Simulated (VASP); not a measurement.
Calculation: PBE GGA, VASP's PBE PAW potentials (set 64) (plane waves; VASP).

The input files of a VASP run:

**INCAR**
```
ISIF = 2
SIGMA = 0.1   ! width (eV)
PREC = Accurate
NELM = 100   ! most electronic steps
LASPH = .TRUE.
GGA = PE
LREAL = .FALSE.   ! projection in real space or not
ENCUT = 480
LWAVE = .FALSE.
EDIFF = 1E-7
ALGO = Normal   ! blocked Davidson
LCHARG = .FALSE.
SYSTEM = PtTe2
ISMEAR = 1   ! Methfessel-Paxton
LMAXMIX = 6
```

File KPOINTS:
```
Automatic mesh
0
Gamma
8 8 6
0 0 0
```

**POSCAR**
```
PtTe2
10.7657920
  0.1896789640  -0.3285335663   0.0000000000
  0.1896789640   0.3285335663   0.0000000000
  0.0000000000   0.0000000000   0.5000000139
Te Pt
2 1
Cart
  0.1896789640   0.1095114078   0.1266268521
  0.1896789640  -0.1095114078   0.3733731618
  0.1896789640  -0.3215670560   0.0000000000
```

POTCAR, in this order: Te Pt (PBE.64 set). Program: vasp_std.

Output

OUTCAR:
```
 ion  position               nearest neighbor table
   1  0.333  0.667  0.253-   3 2.69   3 2.69   3 2.79   2 3.55   2 3.55   2 3.55   2 3.60   2 3.60
                             2 3.60
   2  0.667  0.333  0.747-   3 2.66   3 2.76   3 2.76   1 3.55   1 3.55   1 3.55   1 3.60   1 3.60
                             1 3.60
   3  0.989  0.011  0.000-   2 2.66   1 2.69   1 2.69   2 2.76   2 2.76   1 2.79
  LATTYP: Found a hexagonal cell.
 ALAT       =     4.0840882059
 C/A-ratio  =     1.3180166240
 Subroutine PRICEL returns:
 Original cell was already a primitive cell.
 Subroutine GETGRP returns: Found  2 space group operations
The static configuration has the point symmetry C_1h.
The dynamic configuration has the point symmetry C_1h.
 Subroutine INISYM returns: Found  2 space group operations
 Subroutine IBZKPT returns following result:
 Found    114 irreducible k-points:

 Following reciprocal coordinates:
            Coordinates               Weight
  0.000000  0.000000  0.000000      1.000000
  0.125000  0.000000  0.000000      4.000000
 -0.125000  0.125000  0.000000      2.000000
  0.250000  0.000000  0.000000      4.000000
 -0.250000  0.250000  0.000000      2.000000
  0.375000  0.000000  0.000000      4.000000
 -0.375000  0.375000  0.000000      2.000000
  0.500000  0.000000  0.000000      2.000000
  0.500000  0.500000  0.000000      1.000000
  0.125000  0.125000  0.000000      2.000000
 -0.125000  0.250000  0.000000      4.000000
  0.250000  0.125000  0.000000      4.000000
 -0.125000  0.375000  0.000000      4.000000
 -0.375000  0.250000  0.000000      4.000000
  0.375000  0.125000  0.000000      4.000000
 -0.125000  0.500000  0.000000      4.000000
  0.500000  0.375000  0.000000      4.000000
  0.250000  0.250000  0.000000      2.000000
 -0.250000  0.500000  0.000000      4.000000
  0.375000  0.250000  0.000000      4.000000
  0.375000  0.375000  0.000000      2.000000
  0.000000  0.000000  0.166667      2.000000
  0.125000  0.000000  0.166667      4.000000
  0.000000  0.125000  0.166667      4.000000
 -0.125000  0.125000  0.166667      2.000000
  0.125000 -0.125000  0.166667      2.000000
  0.250000  0.000000  0.166667      4.000000
  0.000000  0.250000  0.166667      4.000000
 -0.250000  0.250000  0.166667      2.000000
  0.250000 -0.250000  0.166667      2.000000
  0.375000  0.000000  0.166667      4.000000
  0.000000  0.375000  0.166667      4.000000
 -0.375000  0.375000  0.166667      2.000000
  0.375000 -0.375000  0.166667      2.000000
  0.500000  0.000000  0.166667      4.000000
  0.500000  0.500000  0.166667      2.000000
  0.125000  0.125000  0.166667      4.000000
 -0.125000  0.250000  0.166667      4.000000
  0.125000 -0.250000  0.166667      4.000000
  0.250000  0.125000  0.166667      4.000000
   k-points           NKPTS =    114   k-points in BZ     NKDIM =    114   number of bands    NBANDS=     15
   number of dos      NEDOS =    301   number of ions     NIONS =      3
   total plane-waves  NPLWV =  36000
   dimension x,y,z NGX =    30 NGY =   30 NGZ =   40
   dimension x,y,z NGXF=    60 NGYF=   60 NGZF=   80
   ions per type =               2   1
   PREC   = accura    normal or accurate (medium, high low for compatibility)
   ISTART =      0    job   : 0-new  1-cont  2-samecut
   ICHARG =      2    charge: 1-file 2-atom 10-const
   ISPIN  =      1    spin polarized calculation?
   LNONCOLLINEAR =      F non collinear calculations
   LSORBIT =      F    spin-orbit coupling
   INIWAV =      1    electr: 0-lowe 1-rand  2-diag
   ENCUT  =  480.0 eV  35.28 Ry    5.94 a.u.   7.30  7.30  9.62*2*pi/ulx,y,z
   NELM   =    100;   NELMIN=  2; NELMDL= -5     # of ELM steps
...
```

File OSZICAR:
```
       N       E                     dE             d eps       ncg     rms          rms(c)
DAV:   1     0.104312574539E+03    0.10431E+03   -0.89133E+03  3452   0.116E+03
DAV:   2    -0.966812779231E+01   -0.11398E+03   -0.11144E+03  4402   0.207E+02
DAV:   3    -0.138785668334E+02   -0.42104E+01   -0.41835E+01  4204   0.434E+01
DAV:   4    -0.139346651290E+02   -0.56098E-01   -0.56094E-01  4706   0.535E+00
DAV:   5    -0.139352732784E+02   -0.60815E-03   -0.60815E-03  4365   0.449E-01    0.123E+01
DAV:   6    -0.136816189011E+02    0.25365E+00   -0.25778E+00  3469   0.148E+01    0.834E+00
DAV:   7    -0.135658899068E+02    0.11573E+00   -0.61537E-01  3455   0.804E+00    0.371E+00
DAV:   8    -0.135438308010E+02    0.22059E-01   -0.70421E-02  3665   0.221E+00    0.922E-01
DAV:   9    -0.135415676494E+02    0.22632E-02   -0.10408E-02  3896   0.969E-01    0.425E-01
DAV:  10    -0.135417031153E+02   -0.13547E-03   -0.14995E-03  3945   0.279E-01    0.876E-02
DAV:  11    -0.135416755302E+02    0.27585E-04   -0.19886E-04  4169   0.124E-01    0.512E-02
DAV:  12    -0.135416767517E+02   -0.12215E-05   -0.13074E-05  3952   0.263E-02    0.350E-02
DAV:  13    -0.135416765181E+02    0.23364E-06   -0.49030E-06  3798   0.155E-02    0.624E-03
DAV:  14    -0.135416760600E+02    0.45807E-06   -0.19385E-06  4190   0.121E-02    0.133E-03
DAV:  15    -0.135416761508E+02   -0.90740E-07   -0.12963E-07  2711   0.258E-03
   1 F= -.13541676E+02 E0= -.13541621E+02  d E =-.166355E-03
```

**OUTCAR**
```
------------------------ aborting loop because EDIFF is reached ----------------------------------------
  FORCE on cell =-STRESS in cart. coord.  units (eV):
  Direction    XX          YY          ZZ          XY          YZ          ZX
  --------------------------------------------------------------------------------------
  Total        0.1603841      0.2232359     -0.0129282      0.0000000     -0.0760268      0.0000000
  in kB        3.3047222      4.5997869     -0.2663870      0.0000000     -1.5665363      0.0000000
  external PRESSURE =       2.5460407 kB  Pullay stress =       0.0000000 kB
  volume of cell :       77.76
      direct lattice vectors                 reciprocal lattice vectors
     2.042044273 -3.536924040  0.000000000     0.244852674 -0.141365773  0.000000000
     2.042044273  3.536924040  0.000000000     0.244852674  0.141365773  0.000000000
     0.000000000  0.000000000  5.382896149     0.000000000  0.000000000  0.185773601
 POSITION                                       TOTAL-FORCE (eV/Angst)
 -----------------------------------------------------------------------------------
      2.04204      1.17898      1.36324         0.000000      0.374832      0.028107
      2.04204     -1.17898      4.01966         0.000000      0.427485     -0.031970
      2.04204     -3.46192      0.00000         0.000000     -0.802317      0.003863
 -----------------------------------------------------------------------------------
    total drift:                               -0.000000     -0.000002     -0.000003
  FREE ENERGIE OF THE ION-ELECTRON SYSTEM (eV)
  ---------------------------------------------------
  free  energy   TOTEN  =       -13.5416761508 eV

  energy  without entropy=      -13.5415097958  energy(sigma->0) =      -13.54162070
```
(Selected blocks of OUTCAR.)

File OUTCAR:
```
 val. band max:        7.9040420623   @ k =   0.3750  -0.2500   0.1667

 cond. band min:       7.9284728188   @ k =  -0.1250   0.5000   0.1667


 Fermi energy:         7.9122412918

 k-point     1 :       0.0000    0.0000    0.0000
  band No.  band energies     occupation
      1      -5.7567      2.00000
      2      -2.7680      2.00000
      3       1.5044      2.00000
      4       2.4122      2.00000
      5       2.4149      2.00000
      6       4.2620      2.00000
      7       4.2695      2.00000
      8       5.3022      2.00000
      9       7.4231      2.00000
     10       7.4348      2.00000
     11       8.8251     -0.00000
     12       8.9624     -0.00000
     13       9.2849     -0.00000
     14      10.8152      0.00000
     15      11.8267      0.00000

 k-point     2 :       0.1250    0.0000    0.0000
  band No.  band energies     occupation
      1      -5.5979      2.00000
      2      -2.8384      2.00000
      3       1.6861      2.00000
      4       2.4676      2.00000
      5       2.5504      2.00000
      6       4.0854      2.00000
      7       4.2299      2.00000
      8       5.1010      2.00000
      9       6.5328      2.00000
     10       7.0297      2.00000
     11       8.0599     -0.05740
     12       9.1894     -0.00000
     13       9.4832     -0.00000
     14      11.7468      0.00000
     15      12.4293      0.00000

 k-point     3 :      -0.1250    0.1250    0.0000
  band No.  band energies     occupation
      1      -5.5979      2.00000
      2      -2.8388      2.00000
      3       1.6858      2.00000
      4       2.4976      2.00000
      5       2.5217      2.00000
      6       4.1155      2.00000
      7       4.1908      2.00000
      8       5.1109      2.00000
      9       6.5403      2.00000
     10       7.0168      2.00000
     11       8.0513     -0.06425
     12       9.2373     -0.00000
     13       9.4530     -0.00000
     14      11.7360      0.00000
     15      12.4347      0.00000
...
```

Unless said otherwise, spin-orbit coupling is left out, though it shifts the bands of the heavy elements here.

The compound is PtTe2 in the 1T layered structure. This cell was strained or had an atom moved on purpose.
